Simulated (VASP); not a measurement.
# Cu5C2 in VASP: single point with r2SCAN+rVV10

Aim: the single point of Cu5C2 with r2SCAN+rVV10.

Everything below comes from runs of VASP 6.6.1. Logs are shortened: lines on timing, memory, paths and dates and some standing lists are left out, and cuts for length are marked.

**1. The structure**

The cell holds a slab with vacuum, 7 atoms: a = 2.556 Å, b = 2.556 Å, c = 24.748 Å, α = 90.00°, β = 90.00°, γ = 120.00°.

The cell was built by a generator and needn't be a form met in nature.

**2. Single point, r2SCAN+rVV10**

Input file INCAR:

```
SYSTEM = Cu5C2
ALGO = Normal
BPARAM = 11.95
CPARAM = 0.0093
EDIFF = 1E-6
ENCUT = 520
ISIF = 2
ISMEAR = -1
IVDW_NL = 2
LASPH = .True.
LCHARG = .True.
LELF = .True.
LMIXTAU = .True.
LREAL = .False.
LUSE_VDW = .True.
LVACPOTAV = .True.
LVHAR = .True.
LWAVE = .False.
METAGGA = R2SCAN
NELM = 100
PREC = Accurate
SIGMA = 0.05
```

Input file KPOINTS:

```
k-points
0
Gamma
  12 12 1
  0 0 0
```

Input file POSCAR:

```
Cu5C2
1.0
    2.5560000000      0.0000000000      0.0000000000
   -1.2780000000      2.2135609321      0.0000000000
    0.0000000000      0.0000000000     24.7480000000
Cu C
5 2
Direct
    0.0000000000      0.0000000000      0.2626474867
    0.3333333333      0.6666666667      0.3469775335
    0.6666666667      0.3333333333      0.4313075804
    0.0000000000      0.0000000000      0.5156376273
    0.3333333333      0.6666666667      0.5999676742
    0.3333333333      0.6666666667      0.7373525133
    0.6666666667      0.3333333333      0.7373525133
```

Potentials or basis: VASP PAW PBE potentials, release 64 (Cu, C).

Run with:

```sh
$ cat potpaw_PBE.64/Cu/POTCAR potpaw_PBE.64/C/POTCAR > POTCAR
$ mpirun -np 1 vasp_std > vasp.out
```

OUTCAR:

```text
SYSTEM = Cu5C2
   BPARAM = 11.95
   EDIFF = 1E-6
   ENCUT = 520
   ISIF = 2
   ISMEAR = -1
   IVDW_NL = 2
   LASPH = .True.
   LREAL = .False.
   METAGGA = R2SCAN
   NELM = 100
   PREC = Accurate

 ion  position               nearest neighbor table
   1  0.000  0.000  0.263-   2 2.56   2 2.56   2 2.56
   2  0.333  0.667  0.347-   1 2.56   1 2.56   1 2.56   3 2.56   3 2.56   3 2.56
   3  0.667  0.333  0.431-   2 2.56   4 2.56   2 2.56   4 2.56   4 2.56   2 2.56
   4  0.000  0.000  0.516-   3 2.56   5 2.56   3 2.56   5 2.56   3 2.56   5 2.56
   5  0.333  0.667  0.600-   4 2.56   4 2.56   4 2.56
   6  0.333  0.667  0.737-   7 1.48   7 1.48   7 1.48
   7  0.667  0.333  0.737-   6 1.48   6 1.48   6 1.48

  LATTYP: Found a hexagonal cell.
 ALAT       =     2.5560000000
 C/A-ratio  =     9.6823161189

  Lattice vectors:

 A1 = (   2.5560000000,   0.0000000000,   0.0000000000)
 A2 = (  -1.2780000000,   2.2135609321,   0.0000000000)
 A3 = (   0.0000000000,   0.0000000000,  24.7480000000)

Analysis of symmetry for initial positions (statically):
=====================================================================
 Subroutine PRICEL returns:
 Original cell was already a primitive cell.

 Routine SETGRP: Setting up the symmetry group for a
 hexagonal supercell.

 Subroutine GETGRP returns: Found  6 space group operations
 (whereof  6 operations were pure point group operations)
 out of a pool of 24 trial point group operations.

The static configuration has the point symmetry C_3v.

Analysis of symmetry for dynamics (positions and initial velocities):
=====================================================================
 Subroutine PRICEL returns:
 Original cell was already a primitive cell.

 Routine SETGRP: Setting up the symmetry group for a
 hexagonal supercell.

 Subroutine GETGRP returns: Found  6 space group operations
 (whereof  6 operations were pure point group operations)
 out of a pool of 24 trial point group operations.

The dynamic configuration has the point symmetry C_3v.

 Subroutine INISYM returns: Found  6 space group operations
 (whereof  6 operations are pure point group operations),
 and found     1 'primitive' translations

----------------------------------------------------------------------------------------

                                     Primitive cell

  volume of cell :     140.0208

  direct lattice vectors                    reciprocal lattice vectors
     2.556000000  0.000000000  0.000000000     0.391236307  0.225880387  0.000000000
    -1.278000000  2.213560932  0.000000000     0.000000000  0.451760774  0.000000000
     0.000000000  0.000000000 24.748000000     0.000000000  0.000000000  0.040407306

  length of vectors
     2.556000000  2.556000000 24.748000000     0.451760774  0.451760774  0.040407306

  position of ions in fractional coordinates (direct lattice)
     0.000000000  0.000000000  0.262647487
     0.333333333  0.666666667  0.346977534
     0.666666667  0.333333333  0.431307580
     0.000000000  0.000000000  0.515637627
     0.333333333  0.666666667  0.599967674
     0.333333333  0.666666667  0.737352513
     0.666666667  0.333333333  0.737352513

  ion indices of the primitive-cell ions
   primitive index   ion index
                 1           1
                 2           2
                 3           3
                 4           4
                 5           5
                 6           6
                 7           7

----------------------------------------------------------------------------------------

 KPOINTS: k-points

Automatic generation of k-mesh.
 Grid dimensions read from file:
 generate k-points for:   12   12    1

 Generating k-lattice:

  Cartesian coordinates                     Fractional coordinates (reciprocal lattice)
     0.032603026  0.018823366  0.000000000     0.083333333  0.000000000  0.000000000
     0.000000000  0.037646731  0.000000000     0.000000000  0.083333333  0.000000000
     0.000000000  0.000000000  0.040407306     0.000000000  0.000000000  1.000000000

  Length of vectors
     0.037646731  0.037646731  0.040407306

  Shift w.r.t. Gamma in fractional coordinates (k-lattice)
     0.000000000  0.000000000  0.000000000

 Subroutine IBZKPT returns following result:
 ===========================================

 Found     19 irreducible k-points:

 Following reciprocal coordinates:
            Coordinates               Weight
  0.000000  0.000000  0.000000      1.000000
  0.083333 -0.000000  0.000000      6.000000
  0.166667 -0.000000  0.000000      6.000000
  0.250000 -0.000000  0.000000      6.000000
  0.333333  0.000000  0.000000      6.000000
  0.416667  0.000000  0.000000      6.000000
[... 11 lines left out ...]
  0.333333  0.250000  0.000000     12.000000
  0.333333  0.333333  0.000000      2.000000
   k-points           NKPTS =     19   k-points in BZ     NKDIM =     19   number of bands    NBANDS=     37
   number of dos      NEDOS =    301   number of ions     NIONS =      7
   total plane-waves  NPLWV =  76800
   dimension x,y,z NGX =    20 NGY =   20 NGZ =  192
   dimension x,y,z NGXF=    40 NGYF=   40 NGZF=  384
   ions per type =               5   2
   NGX,Y,Z   is equivalent  to a cutoff of  13.01, 13.01, 12.90 a.u.
   NGXF,Y,Z  is equivalent  to a cutoff of  26.02, 26.02, 25.80 a.u.
 SYSTEM =  Cu5C2
   PREC   = accura    normal or accurate (medium, high low for compatibility)
   ISTART =      0    job   : 0-new  1-cont  2-samecut
   ICHARG =      2    charge: 1-file 2-atom 10-const
   ISPIN  =      1    spin polarized calculation?
   LNONCOLLINEAR =      F non collinear calculations
   LSORBIT =      F    spin-orbit coupling
   LASPH  =      T    aspherical Exc in radial PAW
   ENCUT  =  520.0 eV  38.22 Ry    6.18 a.u.   4.75  4.75 46.01*2*pi/ulx,y,z
   NELM   =    100;   NELMIN=  2; NELMDL= -5     # of ELM steps
   EDIFF  = 0.1E-05   stopping-criterion for ELM
   LREAL  =      F    real-space projection
   EDIFFG = 0.1E-04   stopping-criterion for IOM
   NSW    =      0    number of steps for IOM
   IBRION =     -1    ionic relax: 0-MD 1-quasi-New 2-CG
   NFREE  =      0    steps in history (QN), initial steepest desc. (CG)
   ISIF   =      2    stress and relaxation
   ISYM   =      2    0-nonsym 1-usesym 2-fastsym
   POTIM  = 0.5000    time-step for ionic-motion
   TEBEG  =    0.0;   TEEND  =   0.0 temperature during run
   PSTRESS=    0.0 pullay stress
   NELECT =      63.0000    total number of electrons
   NUPDOWN=      -1.0000    fix difference up-down
   EMIN   =  10.00;   EMAX   =-10.00  energy-range for DOS
   EFERMI =   0.00;   METHOD = LEGACY
   ISMEAR =    -1;   SIGMA  =   0.05  broadening in eV -4-tet -1-fermi 0-gaus
   EFERMI_NEDOS =   21; number of points for ismear=-14 and -15
   IALGO  =     38    algorithm
   IMIX   =      4    mixing-type and parameters
     AMIX     =   0.40;   BMIX     =  1.00
     AMIX_MAG =   1.60;   BMIX_MAG =  1.00
  volume/ion in A,a.u.               =      20.00       134.99
  Fermi-wavevector in a.u.,A,eV,Ry     =   1.254462  2.370590 21.411149  1.573675
  Thomas-Fermi vector in A             =   2.388266
   LORBIT       =      0    0 simple, 1 ext, 2 COOP (PROOUT), +10 PAW based schemes
   METAGGA = R2SCAN    functional components
   LHFCALC =     F    Hartree Fock is set to
   AEXX    =    0.0000 exact exchange contribution
   IVDW_NL    =     2    kernel type
   BPARAM     =11.9500
   IVDW    =     0    specifies the selected vdW correction
   LEPSILON=     F    determine dielectric tensor
   LRPA    =     F    only Hartree local field effects (RPA)
 non-spin polarized calculation
  energy-cutoff  :      520.00
  volume of cell :      140.02
 maximum number of plane-waves:      3801
 NGX is ok and might be reduce to    20
   NGX =  9   NGY =  9   NGZ = 93

 number of electron      63.0000006 magnetization

 Free energy of the ion-electron system (eV)
  ---------------------------------------------------
  ext. energy  EPLUGINS =         0.00000000
  ---------------------------------------------------
  free energy    TOTEN  =       -70.87041345 eV

  energy without entropy =      -70.85511524  energy(sigma->0) =      -70.86276435

 E-fermi :   1.6000     XC(G=0):  -7.9110

 val. band max:        1.5591209621   @ k =   0.1667   0.1667   0.0000
 cond. band min:       1.6405343034   @ k =   0.2500   0.0833   0.0000
 fundamental gap:      0.0814133414
 Fermi energy:         1.5999551450

 k-point     1 :       0.0000    0.0000    0.0000
  band No.  band energies     occupation
      1     -18.3272      2.00000
      2      -7.7071      2.00000
      3      -6.8430      2.00000
      4      -5.9615      2.00000
      5      -5.3779      2.00000
      6      -4.1472      2.00000
[... 29 lines left out ...]
     36       5.8327      0.00000
     37       6.2039      0.00000

 k-point     2 :       0.0833   -0.0000    0.0000
  band No.  band energies     occupation
      1     -18.1646      2.00000
      2      -7.4759      2.00000
      3      -6.6189      2.00000
      4      -5.7673      2.00000
      5      -5.1713      2.00000
      6      -3.9595      2.00000
[... 29 lines left out ...]
     36       6.0279      0.00000
     37       6.4057      0.00000

 k-point     3 :       0.1667   -0.0000    0.0000
  band No.  band energies     occupation
      1     -17.6788      2.00000
      2      -6.7999      2.00000
      3      -5.9701      2.00000
      4      -5.1950      2.00000
      5      -4.5894      2.00000
      6      -4.0579      2.00000
[... 29 lines left out ...]
     36       6.6060      0.00000
     37       7.0116      0.00000

 k-point     4 :       0.2500   -0.0000    0.0000
  band No.  band energies     occupation
      1     -16.8768      2.00000
      2      -6.1823      2.00000
      3      -5.7477      2.00000
      4      -4.9941      2.00000
      5      -4.2817      2.00000
      6      -3.8117      2.00000
[... 29 lines left out ...]
     36       7.5452      0.00000
     37       8.0043      0.00000
[... 483 lines left out ...]
      1     -14.1096      2.00000
      2      -9.4521      2.00000
      3      -7.3235      2.00000
      4      -3.1079      2.00000
      5      -2.9286      2.00000
      6      -2.7444      2.00000
[... 29 lines left out ...]
     36       8.2844      0.00000
     37       8.6308      0.00000

 k-point    18 :       0.3333    0.2500    0.0000
  band No.  band energies     occupation
      1     -12.7579      2.00000
      2     -10.8159      2.00000
      3      -8.0214      2.00000
      4      -2.7271      2.00000
      5      -2.7185      2.00000
      6      -2.5634      2.00000
[... 29 lines left out ...]
     36       6.8945      0.00000
     37       7.8644      0.00000

 k-point    19 :       0.3333    0.3333    0.0000
  band No.  band energies     occupation
      1     -11.5896      2.00000
      2     -11.5890      2.00000
      3      -8.7425      2.00000
      4      -2.4870      2.00000
      5      -2.4367      2.00000
      6      -2.4336      2.00000
[... 29 lines left out ...]
     36       6.1852      0.00000
     37       7.2323      0.00000

------------------------ aborting loop because EDIFF is reached ----------------------------------------

  FORCE on cell =-STRESS in cart. coord.  units (eV):
  Direction    XX          YY          ZZ          XY          YZ          ZX
  --------------------------------------------------------------------------------------
  -------------------------------------------------------------------------------------
  Total       -8.1353932     -8.1353932     -2.7510543      0.0000000      0.0000000      0.0000000
  in kB      -93.0886419    -93.0886419    -31.4787373      0.0000000      0.0000000      0.0000000
  external PRESSURE =     -72.5520071 kB  Pullay stress =       0.0000000 kB

 VOLUME and BASIS-vectors are now :
 -----------------------------------------------------------------------------
  energy-cutoff  :      520.00
  volume of cell :      140.02
      direct lattice vectors                 reciprocal lattice vectors
     2.556000000  0.000000000  0.000000000     0.391236307  0.225880387  0.000000000
    -1.278000000  2.213560932  0.000000000     0.000000000  0.451760774  0.000000000
     0.000000000  0.000000000 24.748000000     0.000000000  0.000000000  0.040407306

 POSITION                                       TOTAL-FORCE (eV/Angst)
 -----------------------------------------------------------------------------------
      0.00000      0.00000      6.50000         0.000000     -0.000000      0.269489
     -0.00000      1.47571      8.58700        -0.000000      0.000000      0.028445
      1.27800      0.73785     10.67400        -0.000000      0.000000      0.001830
      0.00000      0.00000     12.76100        -0.000000      0.000000      0.002868
     -0.00000      1.47571     14.84800        -0.000000      0.000000     -0.245710
     -0.00000      1.47571     18.24800         0.000000      0.000000     -0.039187
      1.27800      0.73785     18.24800        -0.000000      0.000000     -0.017736
 -----------------------------------------------------------------------------------
    total drift:                                0.000004     -0.000002     -0.014454

  FREE ENERGIE OF THE ION-ELECTRON SYSTEM (eV)
  ---------------------------------------------------
  free  energy   TOTEN  =       -70.8704134465 eV

  energy  without entropy=      -70.8551152437  energy(sigma->0) =      -70.86276435
```

Wall time 39 min (1 thread of Intel Xeon Platinum 8259CL at 2.50GHz (Skylake/Cascade Lake), shared host); peak memory 0.6 GiB.

Results:

| Quantity | Value |
| --- | --- |
| Free energy | -70.8704 eV |
| Largest force | 0.269 eV/Å |
| Band gap on the k mesh | none (metal or under the smearing width) |

Forces in eV/Å, atoms in the order of the input:
```
Cu   0.000  0.000  0.269
Cu   0.000  0.000  0.028
Cu   0.000  0.000  0.002
Cu   0.000  0.000  0.003
Cu   0.000  0.000 -0.246
C    0.000  0.000 -0.039
C    0.000  0.000 -0.018
```

Caveat: the PAW data sets were made with another functional, which shifts forces and pressure a little.
